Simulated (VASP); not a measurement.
Level of theory: PBE GGA, VASP's PBE PAW potentials (set 64) (plane waves; VASP).

Input for VASP

KPOINTS:
```
Regular mesh
0
Gamma
5 3 1
```

POSCAR:
```
BaF2(110) slab
1
    4.4466162981     0.0000000000     0.0000000000
    0.0000000000     6.2884651376     0.0000000000
    0.0000000000     0.0000000000    28.5538774529
Ba F
6 12
Direct
  1.0000000000   0.0000000000   0.3099869244
  0.5000000000   0.5000000000   0.3794450745
  1.0000000000   0.0000000000   0.4622676722
  0.5000000000   0.5000000000   0.5377323278
  1.0000000000   0.0000000000   0.6205549255
  0.5000000000   0.5000000000   0.6900130756
  0.5000000000   0.2329050685   0.3062527635
  1.0000000000   0.2489406622   0.3828360397
  1.0000000000   0.7510593378   0.3828360397
  0.5000000000   0.7670949315   0.3062527635
  0.5000000000   0.2506250443   0.4602577448
  1.0000000000   0.2493749557   0.5397422552
  1.0000000000   0.7506250443   0.5397422552
  0.5000000000   0.7493749557   0.4602577448
  0.5000000000   0.2510593378   0.6171639603
  1.0000000000   0.2670949315   0.6937472365
  1.0000000000   0.7329050685   0.6937472365
  0.5000000000   0.7489406622   0.6171639603
```

### INCAR
```
SYSTEM  =  BaF2(110) slab
PREC  =  Normal; ENCUT  =  450; LREAL  =  Auto
LASPH  =  .True.
EDIFF  =  1E-6; NELM  =  100; NELMIN  =  4
ALGO  =  Normal; LMAXMIX  =  4
ISMEAR  =  0; SIGMA  =  0.05
GGA  =  PE
LWAVE  =  .False.; LCHARG  =  .False.; LORBIT  =  11
LVHAR  =  .True.
DIPOL  =  0.5 0.5 0.5
LDIPOL  =  .True.; IDIPOL  =  3
```

POTCAR, in this order: Ba_sv F (PBE.64 set). Program: vasp_std. Read from the step before: WAVECAR.

Output

### OUTCAR
```
 ion  position               nearest neighbor table
   1  0.000  0.000  0.310-   8 2.60   9 2.60   7 2.66  10 2.66   7 2.66  10 2.66   2 4.33   2 4.33
                             2 4.33   2 4.33   3 4.35
   2  0.500  0.500  0.379-   7 2.68  10 2.68   9 2.73   8 2.73   8 2.73   9 2.73  11 2.79  14 2.79
                             1 4.33   1 4.33   1 4.33   1 4.33   3 4.52   3 4.52   3 4.52   3 4.52
   3  0.000  0.000  0.462-  12 2.71  13 2.71  11 2.73  14 2.73  11 2.73  14 2.73   8 2.76   9 2.76
                             1 4.35   4 4.41   4 4.41   4 4.41   4 4.41   2 4.52   2 4.52   2 4.52
   4  0.500  0.500  0.538-  11 2.71  14 2.71  13 2.73  12 2.73  12 2.73  13 2.73  15 2.76  18 2.76
                             6 4.35   3 4.41   3 4.41   3 4.41   3 4.41   5 4.52   5 4.52   5 4.52
   5  0.000  0.000  0.621-  16 2.68  17 2.68  15 2.73  18 2.73  15 2.73  18 2.73  12 2.79  13 2.79
                             6 4.33   6 4.33   6 4.33   6 4.33   4 4.52   4 4.52   4 4.52   4 4.52
   6  0.500  0.500  0.690-  15 2.60  18 2.60  17 2.66  16 2.66  16 2.66  17 2.66   5 4.33   5 4.33
                             5 4.33   5 4.33   4 4.35
   7  0.500  0.233  0.306-   1 2.66   1 2.66   2 2.68
   8  0.000  0.249  0.383-   1 2.60   2 2.73   2 2.73   3 2.76
   9  0.000  0.751  0.383-   1 2.60   2 2.73   2 2.73   3 2.76
  10  0.500  0.767  0.306-   1 2.66   1 2.66   2 2.68
  11  0.500  0.251  0.460-   4 2.71   3 2.73   3 2.73   2 2.79
  12  0.000  0.249  0.540-   3 2.71   4 2.73   4 2.73   5 2.79
  13  0.000  0.751  0.540-   3 2.71   4 2.73   4 2.73   5 2.79
  14  0.500  0.749  0.460-   4 2.71   3 2.73   3 2.73   2 2.79
  15  0.500  0.251  0.617-   6 2.60   5 2.73   5 2.73   4 2.76
  16  0.000  0.267  0.694-   6 2.66   6 2.66   5 2.68
  17  0.000  0.733  0.694-   6 2.66   6 2.66   5 2.68
  18  0.500  0.749  0.617-   6 2.60   5 2.73   5 2.73   4 2.76
  LATTYP: Found a simple orthorhombic cell.
 ALAT       =     4.4466162981
 B/A-ratio  =     1.4142135764
 C/A-ratio  =     6.4214844589
 Subroutine PRICEL returns:
 Original cell was already a primitive cell.
 Subroutine GETGRP returns: Found  8 space group operations
The static configuration has the point symmetry C_2v.
 The point group associated with its full space group is D_2h.
The dynamic configuration has the point symmetry C_2v.
 Subroutine INISYM returns: Found  8 space group operations
 Subroutine IBZKPT returns following result:
 Found      6 irreducible k-points:

 Following reciprocal coordinates:
...
```

OSZICAR:
```
       N       E                     dE             d eps       ncg     rms          rms(c)
DAV:   1    -0.101365108307E+03   -0.10137E+03   -0.30008E-05  1044   0.270E-02    0.392E-03
DAV:   2    -0.101365107993E+03    0.31390E-06   -0.60865E-06  1008   0.837E-03    0.218E-03
DAV:   3    -0.101365107659E+03    0.33406E-06   -0.55284E-07   716   0.466E-03    0.104E-03
DAV:   4    -0.101365107286E+03    0.37292E-06   -0.72103E-07   714   0.583E-03
   1 F= -.10136511E+03 E0= -.10136511E+03  d E =-.108689E-11
```

**OUTCAR**
```
------------------------ aborting loop because EDIFF is reached ----------------------------------------
  FORCE on cell =-STRESS in cart. coord.  units (eV):
  Direction    XX          YY          ZZ          XY          YZ          ZX
  --------------------------------------------------------------------------------------
  Total       -6.6437646     -3.1520813     -4.6424627      0.0000000      0.0000000      0.0000000
  in kB      -13.3316964     -6.3251173     -9.3157880      0.0000000      0.0000000      0.0000000
  external PRESSURE =      -9.6575339 kB  Pullay stress =       0.0000000 kB
  volume of cell :      798.43
      direct lattice vectors                 reciprocal lattice vectors
     4.446616298  0.000000000  0.000000000     0.224890104  0.000000000  0.000000000
     0.000000000  6.288465138  0.000000000     0.000000000  0.159021316  0.000000000
     0.000000000  0.000000000 28.553877453     0.000000000  0.000000000  0.035021513
 POSITION                                       TOTAL-FORCE (eV/Angst)
 -----------------------------------------------------------------------------------
      0.00000      0.00000      8.85133         0.000000      0.000000     -0.012808
      2.22331      3.14423     10.83463         0.000000      0.000000     -0.002489
      0.00000      0.00000     13.19953         0.000000      0.000000      0.019447
      2.22331      3.14423     15.35434         0.000000      0.000000     -0.019447
      0.00000      0.00000     17.71925         0.000000      0.000000      0.002489
      2.22331      3.14423     19.70255         0.000000      0.000000      0.012808
      2.22331      1.46462      8.74470        -0.000000     -0.000250      0.030864
      0.00000      1.56545     10.93145         0.000000     -0.011576      0.026806
      0.00000      4.72301     10.93145         0.000000      0.011576      0.026806
      2.22331      4.82385      8.74470         0.000000      0.000250      0.030864
      2.22331      1.57605     13.14214         0.000000     -0.003036      0.014093
      0.00000      1.56819     15.41173         0.000000      0.003036     -0.014093
      0.00000      4.72028     15.41173         0.000000     -0.003036     -0.014093
      2.22331      4.71242     13.14214         0.000000      0.003036      0.014093
      2.22331      1.57878     17.62242         0.000000      0.011576     -0.026806
      0.00000      1.67962     19.80917         0.000000      0.000250     -0.030864
      0.00000      4.60885     19.80917         0.000000     -0.000250     -0.030864
      2.22331      4.70969     17.62242        -0.000000     -0.011576     -0.026806
 -----------------------------------------------------------------------------------
    total drift:                                0.000000      0.000000      0.000000
  FREE ENERGIE OF THE ION-ELECTRON SYSTEM (eV)
  ---------------------------------------------------
  free  energy   TOTEN  =      -101.3651072865 eV

  energy  without entropy=     -101.3651072865  energy(sigma->0) =     -101.36510729

 total charge

# of ion       s       p       d       tot
------------------------------------------
    1        1.997   5.630   0.236   7.863
    2        1.995   5.644   0.208   7.847
    3        1.995   5.644   0.208   7.848
    4        1.995   5.644   0.208   7.848
    5        1.995   5.644   0.208   7.847
    6        1.997   5.630   0.236   7.863
    7        1.747   4.350   0.000   6.097
    8        1.748   4.362   0.000   6.110
    9        1.748   4.362   0.000   6.110
   10        1.747   4.350   0.000   6.097
   11        1.747   4.357   0.000   6.104
   12        1.747   4.357   0.000   6.104
   13        1.747   4.357   0.000   6.104
   14        1.747   4.357   0.000   6.104
   15        1.748   4.362   0.000   6.110
   16        1.747   4.350   0.000   6.097
   17        1.747   4.350   0.000   6.097
   18        1.748   4.362   0.000   6.110
--------------------------------------------------
tot         32.943  86.111   1.302 120.356
```
(Selected blocks of OUTCAR.)

At this cut-off the stress carries a Pulay error, which pulls relaxed volumes low.

The cell is a thin slab with vacuum, built from BaF2 (fluorite): (110) face.
